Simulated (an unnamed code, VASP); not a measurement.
# Te2MoPtSeS (1T-PtSSe under 2H-MoTe2, AC): VASP beside the unnamed code, part 2 of 2

One calculation is typed for both programs; each brings its own data sets. How far apart do they land? The cell is taken from a series of runs on this material, whose earlier steps may have relaxed, scaled, displaced or heated it; both programs get it as it stands.

VASP 6.6.1 and the unnamed code.

So far: Starting point; VASP: single point, PBE with D3(BJ).

## 3. The unnamed code: single point, PBE with D3(BJ)

Level of this step: the unnamed code beside VASP: Kohn-Sham DFT, plane waves, PBE with D3(BJ) (unnamed code).

The unnamed code runs on its default PAW (the set named soft_2) files.

The same cell, functional, mesh and smearing now go to the unnamed code, which takes its cutoff from its data sets.

Input file input.yaml:

```yaml
crystal:
  lattice:
    - [3.5661945079, 0.0, 0.0]
    - [-1.7830972539, 3.0884150387, 0.0]
    - [0.0, 0.0, 27.1404617278]
  atoms:
    - { symbol: Se, position: [0.6666666667, 0.3333333333, 0.3316082125] }
    - { symbol: Pt, position: [0.0, 0.0, 0.3829755411] }
    - { symbol: S, position: [0.3333333333, 0.6666666667, 0.428848582] }
    - { symbol: Te, position: [0.0, 0.0, 0.5363904507] }
    - { symbol: Mo, position: [0.6666666667, 0.3333333333, 0.6022968223] }
    - { symbol: Te, position: [0.0, 0.0, 0.6683917875] }
kpoints:
  mp_grid: { grid: [18, 18, 1] }
  band_path:
    path: [[0, 0, 0], [0.5, 0, 0], [0.33333333, 0.33333333, 0], [0, 0, 0]]
    npoints: 16
hamiltonian:
  xc: pbe
  dispersion: d3bj
scf:
  occupations: { method: fermi_dirac, width: 0.02585 }
  convergence: { dr2_threshold: 1.0e-10 }
efield:
  axis: 3
  dipole_correction: true
  ramp_position: 0.97
  ramp_width: 0.06
  amplitude: 0
output:
  dos: { projected: true, e_range: [-6, 5] }
  write_potential: true
  write_density: true
  volumetric_format: npy
  elf: true
```

Run with:

```
$ dft run input.yaml --threads 4 --pin off --max-ram 8192MiB --backend cpu --events-out ev --progress --plain --runs-dir out
```

Numbers of over 12 decimals in the logs are rounded to 6 here.

Log:

```text
Engine: dft, aarch64-unknown-linux-gnu
Pseudopotentials: kind: paw
Pseudopotential: Se, paw, valence charge 16, recommended cutoff 420 eV (normal), Se.paw
Pseudopotential: Pt, paw, valence charge 18, recommended cutoff 420 eV (normal), Pt.paw
Pseudopotential: S, paw, valence charge 6, recommended cutoff 420 eV (normal), S.paw
Pseudopotential: Te, paw, valence charge 16, recommended cutoff 420 eV (normal), Te.paw
Pseudopotential: Mo, paw, valence charge 14, recommended cutoff 420 eV (normal), Mo.paw
Functional definition: PBE
  parameter kappa = 0.804
  parameter beta = 0.066725
  exchange = pbe_x(kappa = kappa, mu = beta*pi^2/3)
  correlation = pbe_c(beta = beta)
Crystal: 6 atoms, lattice volume = 298.922 Å³
Basis set: ecut = 420 eV, 5737 PW (Γ)
Bands: 52, of which v1, the nominal top of the filled ones, is band 43 counted from 1 (42 counted from 0)
Symmetry: 6 space group operations
Space group: P3m1 (ITA 156), of the structure as read, at distance tolerance 6.7e-5 Å
k-points: 37 of 324 (time reversal used)
Non-local potential: Se, projectors of the file, l = 0: 2, l = 1: 2, l = 2: 3, l = 3: 1
Non-local potential: Pt, projectors of the file, l = 0: 3, l = 1: 2, l = 2: 2, l = 3: 1
Non-local potential: S, projectors of the file, l = 0: 2, l = 1: 2, l = 2: 2
Non-local potential: Te, projectors of the file, l = 0: 2, l = 1: 2, l = 2: 2, l = 3: 2
Non-local potential: Mo, projectors of the file, l = 0: 3, l = 1: 2, l = 2: 2, l = 3: 1
PAW form: soft (Blöchl's): semilocal exchange-correlation on the pseudo side does not see the compensation charge
PAW one-centre angular grid: Se, 590 points (default); XC on 64 Gauss nodes
PAW one-centre angular grid: Pt, 590 points (default); XC on 64 Gauss nodes
PAW one-centre angular grid: S, 110 points (default); XC on 64 Gauss nodes
PAW one-centre angular grid: Te, 590 points (default); XC on 64 Gauss nodes
PAW one-centre angular grid: Mo, 590 points (default); XC on 64 Gauss nodes
Initial density: superposition of atomic densities (neutral atoms: chi_scale 0, normalization atom), corrected by the library's trained network
Initial wavefunctions: pseudopotential atomic-orbital guess
Functional: x = pbe(κ = 0.804, μ = 0.219515), c = pbe(β = 0.066725)
SCF iter   1: F=—  HF=-37814.367719 eV  |F-HF|=—  |Δ(HF+E_count)|=         —  Δρ=3.12e-3  dr2=2.71e-1  ethr=1.77e-3  p=0.032 e·Å  D=1.94e-2 V/Å  ΔV_dip=-0.53 eV  dr2_dipole=1.36e-1  V_vac-E_F(+/−)=4.14/4.67 eV  ⟨swp⟩=11.2  Hψ=8682  notcnv=0  defer=4
efield: sawtooth ramp at fractional position 0.9700 (set: `efield.ramp_position`, or a place that a band, a saddle search or an elastic batch's reference lends), width 0.0600; the density the first Hamiltonian is built on has a dipole p = 0.032 e·Å; the dipole correction subtracts the counter field D = 1.94e-2 V/Å, which shifts the + side's vacuum level by -0.53 eV against the − side's; the planar-averaged density in the ramp window peaks in size at 1.6e-5 e/Å³
preconditioner: auto → Resta (q_TF=auto, 2.217 Å⁻¹)  ε∞=3.8  [insulator: Δε(μ)=0.695 eV  Ē_g=8.110 eV  σ=0.026 eV  W_gap=1.00  n_scr=60 (ndim 8)  ℏωp=13.6 eV  f_vac=0.540  D(μ)=0.00/eV (n_scr^D=0)  ε∞_Penn≈3.8  vacuum switching on, ρ_ref=4.8e-3 e/Å³]
SCF iter   2: F=—  HF=-37814.380220 eV  |F-HF|=—  |Δ(HF+E_count)|=   1.25e-2  Δρ=4.27e-3  dr2=5.52e-1  ethr=3.15e-4  p=-0.057 e·Å  D=-3.46e-2 V/Å  ΔV_dip=0.94 eV  dr2_dipole=2.56e-1  V_vac-E_F(+/−)=5.09/4.15 eV  ⟨swp⟩=3.1  Hψ=2834  notcnv=0  defer=105
preconditioner: auto → LDOS  [insulator: Δε(μ)=0.148 eV  Ē_g=8.279 eV  σ=0.026 eV  W_gap=0.89  n_scr=60 (ndim 8)  ℏωp=13.6 eV  f_vac=0.540  D(μ)=0.26/eV (n_scr^D=2)  ε∞_Penn≈3.7  β→1.0]
SCF iter   3: F=—  HF=-37814.347073 eV  |F-HF|=—  |Δ(HF+E_count)|=   3.31e-2  Δρ=1.62e-3  dr2=5.56e-2  ethr=3.15e-4  p=-0.032 e·Å  D=-1.96e-2 V/Å  ΔV_dip=0.53 eV  dr2_dipole=1.67e-2  V_vac-E_F(+/−)=4.88/4.35 eV  ⟨swp⟩=2.3  Hψ=2374  notcnv=0  defer=111
SCF iter   4: F=—  HF=-37814.344426 eV  |F-HF|=—  |Δ(HF+E_count)|=   2.65e-3  Δρ=9.25e-4  dr2=1.76e-2  ethr=6.46e-5  p=-0.011 e·Å  D=-6.43e-3 V/Å  ΔV_dip=0.17 eV  dr2_dipole=4.88e-3  V_vac-E_F(+/−)=4.53/4.35 eV  ⟨swp⟩=3.0  Hψ=2726  notcnv=0  defer=113
SCF iter   5: F=—  HF=-37814.343404 eV  |F-HF|=—  |Δ(HF+E_count)|=   1.02e-3  Δρ=3.89e-4  dr2=1.15e-3  ethr=2.05e-5  p=-0.022 e·Å  D=-1.33e-2 V/Å  ΔV_dip=0.36 eV  dr2_dipole=2.10e-4  V_vac-E_F(+/−)=4.66/4.30 eV  ⟨swp⟩=2.0  Hψ=2564  notcnv=0  defer=114
SCF iter   6: F=—  HF=-37814.343480 eV  |F-HF|=—  |Δ(HF+E_count)|=   7.57e-5  Δρ=2.45e-4  dr2=6.38e-4  ethr=1.34e-6  p=-0.022 e·Å  D=-1.31e-2 V/Å  ΔV_dip=0.36 eV  dr2_dipole=1.07e-4  V_vac-E_F(+/−)=4.66/4.30 eV  ⟨swp⟩=1.9  Hψ=2604  notcnv=0  defer=114
SCF iter   7: F=—  HF=-37814.343482 eV  |F-HF|=—  |Δ(HF+E_count)|=   1.58e-6  Δρ=8.18e-5  dr2=1.67e-5  ethr=7.41e-7  p=-0.021 e·Å  D=-1.28e-2 V/Å  ΔV_dip=0.35 eV  dr2_dipole=4.83e-6  V_vac-E_F(+/−)=4.65/4.31 eV  ⟨swp⟩=2.0  Hψ=2042  notcnv=0  defer=114
SCF iter   8: F=—  HF=-37814.343487 eV  |F-HF|=—  |Δ(HF+E_count)|=   5.13e-6  Δρ=2.45e-5  dr2=1.00e-6  ethr=1.94e-8  p=-0.021 e·Å  D=-1.27e-2 V/Å  ΔV_dip=0.35 eV  dr2_dipole=9.05e-8  V_vac-E_F(+/−)=4.65/4.31 eV  ⟨swp⟩=2.0  Hψ=2450  notcnv=0  defer=114
SCF iter   9: F=—  HF=-37814.343669 eV  |F-HF|=—  |Δ(HF+E_count)|=   1.82e-4  Δρ=5.26e-6  dr2=8.00e-8  ethr=1.17e-9  p=-0.021 e·Å  D=-1.27e-2 V/Å  ΔV_dip=0.35 eV  dr2_dipole=2.48e-8  V_vac-E_F(+/−)=4.65/4.30 eV  ⟨swp⟩=2.0  Hψ=2674  notcnv=0  defer=114
SCF iter  10: F=—  HF=-37814.343669 eV  |F-HF|=—  |Δ(HF+E_count)|=   5.36e-8  Δρ=1.28e-6  dr2=8.80e-9  ethr=9.30e-11  p=-0.021 e·Å  D=-1.27e-2 V/Å  ΔV_dip=0.34 eV  dr2_dipole=2.48e-10  V_vac-E_F(+/−)=4.65/4.30 eV  ⟨swp⟩=2.0  Hψ=2458  notcnv=0  defer=114
SCF iter  11: F=—  HF=-37814.343669 eV  |F-HF|=—  |Δ(HF+E_count)|=   2.42e-9  Δρ=4.48e-7  dr2=1.74e-9  ethr=1.02e-11  p=-0.021 e·Å  D=-1.27e-2 V/Å  ΔV_dip=0.34 eV  dr2_dipole=3.59e-10  V_vac-E_F(+/−)=4.65/4.30 eV  ⟨swp⟩=2.0  Hψ=2509  notcnv=0  defer=114
SCF iter  12: F=-37814.343669 eV  HF=-37814.343669 eV  |F-HF|=8.73e-11  |Δ(HF+E_count)|=  7.28e-11  Δρ=1.29e-7  dr2=7.11e-11  ethr=1.00e-12  p=-0.021 e·Å  D=-1.27e-2 V/Å  ΔV_dip=0.34 eV  dr2_dipole=1.31e-12  V_vac-E_F(+/−)=4.65/4.31 eV  ⟨swp⟩=12.1  Hψ=7327  notcnv=0
SCF 1 converged in 12 iterations: F = -37814.343669 eV  dr2 = 7.11e-11
  greatest PAW one-centre occupation: 1.000 electrons in one spin orbital (limit 2), on the Pt atom at site 1 (counted from 0), in its partial waves of l = 0
NSCF: frozen V_eff on 49 k-points
efield: sawtooth ramp at fractional position 0.9700 (kept from the solve that this one continues, or follows in the run), width 0.0600; the density the first Hamiltonian is built on has a dipole p = -0.021 e·Å; the dipole correction subtracts the counter field D = -1.27e-2 V/Å, which shifts the + side's vacuum level by +0.34 eV against the − side's; the planar-averaged density in the ramp window peaks in size at 3.2e-6 e/Å³
WARN: The output density's exchange-correlation potential varies sharply where the density is thin. Do not read a vacuum level from v_tot or v_xc, or from such a field of the output density. On a cell that repeats whose density bears no net charge and no dipole along the vacuum's axis use v_es (v_loc + v_h of the components); under efield.dipole_correction with no amplitude use v_es + v_field, which holds any externa [...]
SCF converged after 12 iterations
Free energy (F): -37814.343669 eV
Harris-Foulkes:  -37814.343669 eV  (|F-HF|=8.73e-11)
Internal energy: -37814.343658 eV  (E = F + TS)
E sigma→0 (E₀):  -37814.343663 eV
Entropy (-TS):   -0.000011 eV (-0.002 meV/atom)
Fermi energy:    3.089247 eV
Dipole field:    D = -0.012709 V/Å  (p = -0.020995 e·Å, saw-weighted, corrected)
Work function:   Φ+ = 4.6499 eV   Φ− = 4.3050 eV
Levels:          The Fermi level and band energies are counted from a zero that moves with the ramp; work functions are not
--- Per-component energies (eV) ---
  E_band       = -2026.934993
  E_kinetic    = 1666.544338
  E_local      = -96326.697235  (includes V_loc(G=0)·N_el)
  E_nonlocal   = -844.132608
  E_hartree    = 47692.214074
  E_xc         = -895.773020
  E_vxc        = -926.624972  (∫ρ·V_xc dr)
  E_paw        = -24492.637944  (= ΣΔE_a)
  E_vpaw       = -980.273288  (= ΣTr[D̂ρ^β])
  E_aug_tail   = -0.000741  (compensation charges beyond the density's cutoff)
  E_efield     = 0.000133  (sawtooth field / dipole correction)
  E_vefield    = -0.178733  (∫n·V_field dr)
  E_ewald      = 35388.614585
  E_disp       = -2.475240  (pairwise vdW)
  E_smearing   = -0.000011  (= −TS)
  E_closure    = 0.000000  (closes the sum)
  Σ components = -37814.343669   (vs F -37814.343669, Δ=0.00e0)
--- Band table (eV; the first three rows and the last of 37) ---
  k-point 0: bands = [... 39 lower, 1.8815, 1.9208, 1.9208, 2.8363, 4.8851, 4.8851, 5.8477, 5.8477, ... 5 higher]
  k-point 1: bands = [... 39 lower, 1.7795, 1.8666, 2.1194, 2.8653, 4.6470, 4.8271, 5.6674, 5.8880, ... 5 higher]
  k-point 2: bands = [... 39 lower, 1.7074, 1.7845, 2.2312, 2.8583, 4.1474, 4.6857, 5.2883, 5.4201, ... 5 higher]
  k-point 36: bands = [... 39 lower, 0.8339, 1.0231, 1.2101, 2.8270, 3.4093, 3.8126, 3.9603, 4.9203, ... 5 higher]
```

The job ended after 58 s (4 threads of Arm Neoverse N1, shared host; peak memory 1.1 GiB).

Reading the cycles: dr2 is the Hartree energy of the density residual (eV), the measure of convergence; HF is the Harris–Foulkes estimate of the energy, which meets the free energy F at convergence.

## 4. Comparison

Known differences besides the potentials themselves: the data sets hold 86 valence electrons in the unnamed code (on its default PAW (the set named soft_2) files) and 48 in VASP; the cutoff is 420 eV in the unnamed code and 400 eV in VASP. Total energies have different zeros and are not compared.

The two programs side by side:

```
              quantity  unnamed  VASP  difference
gap on the k mesh (eV)   0.427  0.432      -0.005
```

A gap on the mesh is an upper bound, since the band edges may lie between its points; neither run holds spin-orbit coupling, which can move the band edges of a compound of Pt. Where the cell holds vacuum, a pressure given here is an average over it and none of the material.

## 5. Summary of results

| Item | Value |
| --- | --- |
| difference in gap on the k mesh (single point, PBE with D3(BJ)) | -0.0052 eV |

**Reading.** The difference in gap on the k mesh is -0.0052 eV (single point, PBE with D3(BJ)), within the 0.08 eV picked in this series as the mark of a large difference. The data sets hold unlike numbers of valence electrons (86 in the unnamed code and 48 in VASP), so part of the differences may come from the potentials. Such differences can come from data sets, numerical settings and the points named under the comparisons, not from the functional's error against experiment.

[Lines on the potential files, build, host, timing and source positions are cut from VASP's logs without a mark.]

[Logs are printed without paths, hosts, clocks, repeated set-up lines and the standing remarks that a program may print on its own settings, such as how far it seeks lower states.]

[Hosts, paths, dates, database ids (printed as entryN), source tags and the programs' standing remarks are cut or masked in the printed files.]

[VASP runs that did not converge can be left out without a line of their own.]
